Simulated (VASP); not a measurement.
Calculation: LDA (Ceperley-Alder, Perdew-Zunger), VASP's LDA PAW potentials (set 64) (plane waves; VASP).

The input files of a VASP run:

### INCAR
```
SYSTEM = K2S
PREC = Accurate
ENCUT = 400
EDIFF = 1E-8
NELM = 100
ALGO = Normal
LREAL = .FALSE.
LASPH = .TRUE.
ISMEAR = 0
SIGMA = 0.01
LWAVE = .FALSE.
LCHARG = .FALSE.
IBRION = 8
NSW = 1
LEPSILON = .TRUE.
```

File POSCAR:
```
K2S
1.0
  0.0000000000   3.6022813587   3.6022813587
  3.6022813587   0.0000000000   3.6022813587
  3.6022813587   3.6022813587   0.0000000000
K S
2 1
Cartesian
  1.8011406793   1.8011406793   1.8011406793
  5.4034220380   5.4034220380   5.4034220380
  0.0000000000   0.0000000000   0.0000000000
```

### KPOINTS
```
Regular mesh
0
Gamma
  5 5 5
0 0 0
```

POTCAR, in this order: K_sv S (LDA.64 set). Program: vasp_std.

The run wrote:

**OUTCAR**
```


 HEAD OF MICROSCOPIC STATIC DIELECTRIC TENSOR (INDEPENDENT PARTICLE, excluding Hartree and local field effects)
 ------------------------------------------------------
           3.782719     0.000000    -0.000000
           0.000000     3.782719    -0.000000
           0.000000     0.000000     3.782719
 ------------------------------------------------------

 MACROSCOPIC STATIC DIELECTRIC TENSOR (including local field effects in DFT)
 ------------------------------------------------------
           3.245467     0.000000     0.000000
          -0.000000     3.245467     0.000000
          -0.000000    -0.000000     3.245467
 ------------------------------------------------------

 PIEZOELECTRIC TENSOR (including local field effects)  for field in x, y, z        (e  Angst)
          XX          YY          ZZ          XY          YZ          ZX
  --------------------------------------------------------------------------------
  x     0.00000     0.00000     0.00000     0.00000     0.00000     0.00000
  y     0.00000     0.00000     0.00000     0.00000     0.00000     0.00000
  z     0.00000     0.00000     0.00000     0.00000     0.00000     0.00000

 PIEZOELECTRIC TENSOR (including local field effects)  for field in x, y, z        (C/m^2)
          XX          YY          ZZ          XY          YZ          ZX
  --------------------------------------------------------------------------------
  x     0.00000     0.00000     0.00000     0.00000     0.00000     0.00000
  y     0.00000     0.00000     0.00000     0.00000     0.00000     0.00000
  z     0.00000     0.00000     0.00000     0.00000     0.00000     0.00000

 BORN EFFECTIVE CHARGES (including local field effects) (in |e|, cummulative output)
 ---------------------------------------------------------------------------------
 ion    1
    1     0.95087     0.00000     0.00000
    2     0.00000     0.95087     0.00000
    3     0.00000     0.00000     0.95087
 ion    2
    1     0.95087     0.00000     0.00000
    2     0.00000     0.95087     0.00000
    3     0.00000     0.00000     0.95087
 ion    3
    1    -1.90174     0.00000    -0.00000
    2     0.00000    -1.90174     0.00000
    3     0.00000     0.00000    -1.90174

   1 f  =    5.430352 THz    34.119911 2PiTHz  181.137060 cm-1    22.458123 meV

   2 f  =    5.430352 THz    34.119911 2PiTHz  181.137060 cm-1    22.458123 meV

   3 f  =    5.430352 THz    34.119911 2PiTHz  181.137060 cm-1    22.458123 meV

   4 f  =    4.011285 THz    25.203645 2PiTHz  133.802056 cm-1    16.589333 meV

   5 f  =    4.011285 THz    25.203645 2PiTHz  133.802056 cm-1    16.589333 meV

   6 f  =    4.011285 THz    25.203645 2PiTHz  133.802056 cm-1    16.589333 meV

   7 f/i=    0.005726 THz     0.035975 2PiTHz    0.190985 cm-1     0.023679 meV

   8 f/i=    0.005726 THz     0.035975 2PiTHz    0.190985 cm-1     0.023679 meV

   9 f/i=    0.005726 THz     0.035975 2PiTHz    0.190985 cm-1     0.023679 meV

 MACROSCOPIC STATIC DIELECTRIC TENSOR IONIC CONTRIBUTION
 ------------------------------------------------------
           2.550714     0.000000     0.000000
           0.000000     2.550714     0.000000
           0.000000     0.000000     2.550714
 ------------------------------------------------------

 ELASTIC MODULI CONTR FROM IONIC RELAXATION (kBar)
 Direction    XX          YY          ZZ          XY          YZ          ZX
 --------------------------------------------------------------------------------
 XX          -0.0000      0.0000      0.0000     -0.0000      0.0000     -0.0000
 YY           0.0000     -0.0000      0.0000     -0.0000     -0.0000      0.0000
 ZZ           0.0000      0.0000     -0.0000      0.0000     -0.0000     -0.0000
 XY          -0.0000     -0.0000      0.0000    -46.1863      0.0000      0.0000
 YZ           0.0000     -0.0000     -0.0000      0.0000    -46.1863      0.0000
 ZX          -0.0000      0.0000     -0.0000      0.0000      0.0000    -46.1863
 --------------------------------------------------------------------------------

 PIEZOELECTRIC TENSOR IONIC CONTR  for field in x, y, z        (C/m^2)
          XX          YY          ZZ          XY          YZ          ZX
  --------------------------------------------------------------------------------
  x    -0.00000    -0.00000     0.00000    -0.00000    -0.00000     0.00000
  y    -0.00000     0.00000    -0.00000     0.00000     0.00000     0.00000
  z    -0.00000    -0.00000     0.00000    -0.00000     0.00000    -0.00000
```
(Selected blocks of OUTCAR.)

The dielectric response may not be converged in the k-mesh; for small gaps it tends to come out too large.

The compound is K2S in the antifluorite structure. It was relaxed first, which changed the volume by -8 %.
